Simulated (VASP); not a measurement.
# IrOs (Fm-3m) in VASP: notebook, part 3 of 3

VASP 6.6.1. The steps go on from the part before.

### 5 Single point, r2SCAN

This run uses another cell than the first one, of 16.52 Å³/atom.

Contents of POSCAR:

```
IrOs
1.0
    0.0000000000      2.5465966447      2.5465966447
    2.5465966447      0.0000000000      2.5465966447
    2.5465966447      2.5465966447      0.0000000000
Os Ir
1 1
Direct
    0.5000000000      0.5000000000      0.5000000000
    0.0000000000      0.0000000000      0.0000000000
```

Contents of INCAR.step1:

```
PREC     = Accurate       # precision mode
ENCUT    = 520            # plane-wave cutoff, eV
ISMEAR   = 0              # smearing method
SIGMA    = 0.1            # smearing width, eV
LREAL    = F              # projectors in reciprocal space
LASPH    = T              # aspherical terms in the spheres
NELM     = 80             # most SCF steps
NBANDS   = 16             # bands
GGA      = PE             # functional
ALGO     = Normal         # electronic algorithm
EDIFF    = 1E-4           # SCF threshold, eV
LWAVE    = T              # write WAVECAR
LCHARG   = F              # write CHGCAR
```

Contents of INCAR.step2:

```
PREC     = Accurate       # precision mode
ENCUT    = 520            # plane-wave cutoff, eV
EDIFF    = 1E-6           # SCF threshold, eV
ISMEAR   = 0              # smearing method
SIGMA    = 0.1            # smearing width, eV
LREAL    = F              # projectors in reciprocal space
LASPH    = T              # aspherical terms in the spheres
NELM     = 80             # most SCF steps
ALGO     = Normal         # electronic algorithm
ISIF     = 2              # what is computed and relaxed
LWAVE    = F              # write WAVECAR
LCHARG   = F              # write CHGCAR
METAGGA  = R2SCAN         # meta-GGA
LMIXTAU  = T            
NBANDS   = 16             # bands
ISTART   = 1
```

Contents of KPOINTS:

```
Automatic mesh
0
Gamma
  18 18 18
```

Potentials or basis: VASP PAW PBE potentials, release 64 (Os, Ir).

The run is started by

```
$ cat potpaw_PBE.64/Os/POTCAR potpaw_PBE.64/Ir/POTCAR > POTCAR
$ cp INCAR.step1 INCAR
$ mpirun -np 1 vasp_std > vasp.out
$ cp INCAR.step2 INCAR
$ mpirun -np 1 vasp_std > vasp.out
```

OUTCAR:

```text
PREC = Accurate
   ENCUT = 520
   EDIFF = 1E-6
   ISMEAR = 0
   LREAL = F
   LASPH = T
   NELM = 80
   ISIF = 2
   METAGGA = R2SCAN
   ISTART = 1

 ion  position               nearest neighbor table
   1  0.500  0.500  0.500-   2 2.55   2 2.55   2 2.55   2 2.55   2 2.55   2 2.55
   2  0.000  0.000  0.000-   1 2.55   1 2.55   1 2.55   1 2.55   1 2.55   1 2.55

  LATTYP: Found a face centered cubic cell.
 ALAT       =     5.0931932894

  Lattice vectors:

 A1 = (   0.0000000000,   2.5465966447,   2.5465966447)
 A2 = (   2.5465966447,   0.0000000000,   2.5465966447)
 A3 = (   2.5465966447,   2.5465966447,   0.0000000000)

Analysis of symmetry for initial positions (statically):
=====================================================================
 Subroutine PRICEL returns:
 Original cell was already a primitive cell.

 Routine SETGRP: Setting up the symmetry group for a
 face centered cubic supercell.

 Subroutine GETGRP returns: Found 48 space group operations
 (whereof 48 operations were pure point group operations)
 out of a pool of 48 trial point group operations.

The static configuration has the point symmetry O_h .

Analysis of symmetry for dynamics (positions and initial velocities):
=====================================================================
 Subroutine PRICEL returns:
 Original cell was already a primitive cell.

 Routine SETGRP: Setting up the symmetry group for a
 face centered cubic supercell.

 Subroutine GETGRP returns: Found 48 space group operations
 (whereof 48 operations were pure point group operations)
 out of a pool of 48 trial point group operations.

The dynamic configuration has the point symmetry O_h .

 Subroutine INISYM returns: Found 48 space group operations
 (whereof 48 operations are pure point group operations),
 and found     1 'primitive' translations

----------------------------------------------------------------------------------------

                                     Primitive cell

  volume of cell :      33.0301

  direct lattice vectors                    reciprocal lattice vectors
     0.000000000  2.546596645  2.546596645    -0.196340477  0.196340477  0.196340477
     2.546596645  0.000000000  2.546596645     0.196340477 -0.196340477  0.196340477
     2.546596645  2.546596645  0.000000000     0.196340477  0.196340477 -0.196340477

  length of vectors
     3.601431513  3.601431513  3.601431513     0.340071682  0.340071682  0.340071682

  position of ions in fractional coordinates (direct lattice)
     0.500000000  0.500000000  0.500000000
     0.000000000  0.000000000  0.000000000

  ion indices of the primitive-cell ions
   primitive index   ion index
                 1           1
                 2           2

----------------------------------------------------------------------------------------

 KPOINTS: Automatic mesh

Automatic generation of k-mesh.
 Grid dimensions read from file:
 generate k-points for:   18   18   18

 Generating k-lattice:

  Cartesian coordinates                     Fractional coordinates (reciprocal lattice)
    -0.010907804  0.010907804  0.010907804     0.055555556  0.000000000  0.000000000
     0.010907804 -0.010907804  0.010907804     0.000000000  0.055555556  0.000000000
     0.010907804  0.010907804 -0.010907804     0.000000000  0.000000000  0.055555556

  Length of vectors
     0.018892871  0.018892871  0.018892871

  Shift w.r.t. Gamma in fractional coordinates (k-lattice)
     0.000000000  0.000000000  0.000000000

 Subroutine IBZKPT returns following result:
 ===========================================

 Found    195 irreducible k-points:

 Following reciprocal coordinates:
            Coordinates               Weight
  0.000000  0.000000  0.000000      1.000000
  0.055556  0.000000  0.000000      8.000000
  0.111111  0.000000  0.000000      8.000000
  0.166667  0.000000  0.000000      8.000000
  0.222222  0.000000  0.000000      8.000000
  0.277778  0.000000  0.000000      8.000000
[... 16 lines left out ...]
 -0.277778  0.055556  0.000000     24.000000
 -0.222222  0.055556  0.000000     24.000000
 [... further k-points ...]
   k-points           NKPTS =    195   k-points in BZ     NKDIM =    195   number of bands    NBANDS=     16
   number of dos      NEDOS =    301   number of ions     NIONS =      2
   total plane-waves  NPLWV =  21952
   dimension x,y,z NGX =    28 NGY =   28 NGZ =   28
   dimension x,y,z NGXF=    56 NGYF=   56 NGZF=   56
   ions per type =               1   1
   NGX,Y,Z   is equivalent  to a cutoff of  12.93, 12.93, 12.93 a.u.
   NGXF,Y,Z  is equivalent  to a cutoff of  25.85, 25.85, 25.85 a.u.
 SYSTEM =  unknown system
   PREC   = accura    normal or accurate (medium, high low for compatibility)
   ISTART =      1    job   : 0-new  1-cont  2-samecut
   ICHARG =      0    charge: 1-file 2-atom 10-const
   ISPIN  =      1    spin polarized calculation?
   LNONCOLLINEAR =      F non collinear calculations
   LSORBIT =      F    spin-orbit coupling
   LASPH  =      T    aspherical Exc in radial PAW
   ENCUT  =  520.0 eV  38.22 Ry    6.18 a.u.   6.70  6.70  6.70*2*pi/ulx,y,z
   NELM   =     80;   NELMIN=  2; NELMDL=  0     # of ELM steps
   EDIFF  = 0.1E-05   stopping-criterion for ELM
   LREAL  =      F    real-space projection
   EDIFFG = 0.1E-04   stopping-criterion for IOM
   NSW    =      0    number of steps for IOM
   IBRION =     -1    ionic relax: 0-MD 1-quasi-New 2-CG
   NFREE  =      0    steps in history (QN), initial steepest desc. (CG)
   ISIF   =      2    stress and relaxation
   ISYM   =      2    0-nonsym 1-usesym 2-fastsym
   POTIM  = 0.5000    time-step for ionic-motion
   TEBEG  =    0.0;   TEEND  =   0.0 temperature during run
   PSTRESS=    0.0 pullay stress
   NELECT =      17.0000    total number of electrons
   NUPDOWN=      -1.0000    fix difference up-down
   EMIN   =  10.00;   EMAX   =-10.00  energy-range for DOS
   EFERMI =   0.00;   METHOD = LEGACY
   ISMEAR =     0;   SIGMA  =   0.10  broadening in eV -4-tet -1-fermi 0-gaus
   EFERMI_NEDOS =   21; number of points for ismear=-14 and -15
   IALGO  =     38    algorithm
   IMIX   =      4    mixing-type and parameters
     AMIX     =   0.40;   BMIX     =  1.00
     AMIX_MAG =   1.60;   BMIX_MAG =  1.00
  volume/ion in A,a.u.               =      16.52       111.45
  Fermi-wavevector in a.u.,A,eV,Ry     =   1.311961  2.479247 23.418920  1.721242
  Thomas-Fermi vector in A             =   2.442386
   LORBIT       =      0    0 simple, 1 ext, 2 COOP (PROOUT), +10 PAW based schemes
   METAGGA = R2SCAN    functional components
   LHFCALC =     F    Hartree Fock is set to
   AEXX    =    0.0000 exact exchange contribution
   IVDW    =     0    specifies the selected vdW correction
   LEPSILON=     F    determine dielectric tensor
   LRPA    =     F    only Hartree local field effects (RPA)
 non-spin polarized calculation
 Gauss-broadening in eV      SIGMA  =   0.10
  energy-cutoff  :      520.00
  volume of cell :       33.03
 maximum number of plane-waves:       911
   NGX = 13   NGY = 13   NGZ = 13

 number of electron      17.0000001 magnetization

 Free energy of the ion-electron system (eV)
  ---------------------------------------------------
  ext. energy  EPLUGINS =         0.00000000
  ---------------------------------------------------
  free energy    TOTEN  =      -102.66501833 eV

  energy without entropy =     -102.64893309  energy(sigma->0) =     -102.65697571

 E-fermi :   7.4370     XC(G=0): -13.9794

 val. band max:        7.4354616306   @ k =  -0.3333   0.1111   0.0000
 cond. band min:       7.4407634477   @ k =  -0.3889   0.3889   0.1667
 fundamental gap:      0.0053018171
 Fermi energy:         7.4370153971

 k-point     1 :       0.0000    0.0000    0.0000
  band No.  band energies     occupation
      1      -2.3482      2.00000
      2       0.9714      2.00000
      3       0.9714      2.00000
      4       1.8200      2.00000
      5       1.8200      2.00000
      6       1.8200      2.00000
[... 8 lines left out ...]
     15      18.9942      0.00000
     16      23.9144      0.00000
[... 419 lines left out ...]
 k-point    24 :      -0.2222    0.0556    0.0000
  band No.  band energies     occupation
      1      -0.8726      2.00000
      2       1.7379      2.00000
      3       1.9452      2.00000
      4       2.0455      2.00000
      5       2.6067      2.00000
      6       2.8899      2.00000
[... 8 lines left out ...]
     15      22.0004      0.00000
     16      22.6020      0.00000

 [... further k-points ...]

------------------------ aborting loop because EDIFF is reached ----------------------------------------

  FORCE on cell =-STRESS in cart. coord.  units (eV):
  Direction    XX          YY          ZZ          XY          YZ          ZX
  --------------------------------------------------------------------------------------
  -------------------------------------------------------------------------------------
  Total        0.2069576      0.2069576      0.2069576      0.0000000      0.0000000      0.0000000
  in kB       10.0387931     10.0387931     10.0387931      0.0000000      0.0000000      0.0000000
  external PRESSURE =      10.0387931 kB  Pullay stress =       0.0000000 kB

 VOLUME and BASIS-vectors are now :
 -----------------------------------------------------------------------------
  energy-cutoff  :      520.00
  volume of cell :       33.03
      direct lattice vectors                 reciprocal lattice vectors
     0.000000000  2.546596645  2.546596645    -0.196340477  0.196340477  0.196340477
     2.546596645  0.000000000  2.546596645     0.196340477 -0.196340477  0.196340477
     2.546596645  2.546596645  0.000000000     0.196340477  0.196340477 -0.196340477

 POSITION                                       TOTAL-FORCE (eV/Angst)
 -----------------------------------------------------------------------------------
      2.54660      2.54660      2.54660         0.000000      0.000000     -0.000000
      0.00000      0.00000      0.00000        -0.000000     -0.000000      0.000000
 -----------------------------------------------------------------------------------
    total drift:                                0.000000      0.000000      0.000000

  FREE ENERGIE OF THE ION-ELECTRON SYSTEM (eV)
  ---------------------------------------------------
  free  energy   TOTEN  =      -102.6650183278 eV

  energy  without entropy=     -102.6489330920  energy(sigma->0) =     -102.65697571
```

Run time: 3 min. Hardware: 1 thread of Intel Xeon 6975P-C (Granite Rapids), shared host; peak memory 0.26 GiB.

Results:

```yaml
Free_energy: -102.6650 eV
Pressure: 1.0 GPa
Band_gap_on_the_k_mesh: zero (an odd number of electrons rules out a gap without spin polarisation)
```

Levels at points of the mesh, in eV from the Fermi level:
```csv
k point,band 5,band 6,band 7,band 8,band 9,band 10,band 11,band 12,band 13,band 14
"(0.00, 0.00, 0.00)",-5.62,-5.62,1.85,1.85,1.85,4.40,4.40,9.66,11.56,11.56
"(0.50, 0.00, 0.00)",-2.83,-2.83,-2.04,-2.04,-1.01,-1.01,-0.52,0.41,14.11,14.92
"(0.50, 0.50, 0.00)",-1.68,-1.68,-1.00,-0.41,-0.41,2.15,4.19,4.74,4.74,6.90
```

Caveat: the PAW data sets were made with another functional, which shifts forces and pressure a little; spin-orbit coupling is left out, which moves the levels of the heavy elements.

### 6 The runs side by side

```tsv
task	cell	k mesh	cutoff (eV)	gap on the mesh (eV)	pressure (GPa)
single point	a = 3.436 Å, angles 60.0°, 2 atoms	6 × 6 × 6	520	none	58.6
single point	a = 3.603 Å, angles 60.0°, 2 atoms	6 × 6 × 6	520	none	1.3
relaxation of cell and atoms	relaxed from a = 3.436 Å, angles 60.0°, 2 atoms	6 × 6 × 6	600	none	0.1
single point	a = 3.601 Å, angles 60.0°, 2 atoms	18 × 18 × 18	520	none	1.0
```

Alike in all rows: level r2SCAN; potentials or basis VASP PAW PBE potentials, release 64 (Os, Ir); no spin polarisation; smearing gaussian 0.1 eV.

Caveats: some runs use coarse meshes; the PAW data sets were made with another functional, which shifts forces and pressure a little; spin-orbit coupling is left out, which moves the levels of the heavy elements; the volume moved by over 15 % at a fixed basis, so the end points are rough (at least some runs).

Absolute energies hang on the potentials; compare differences alone.
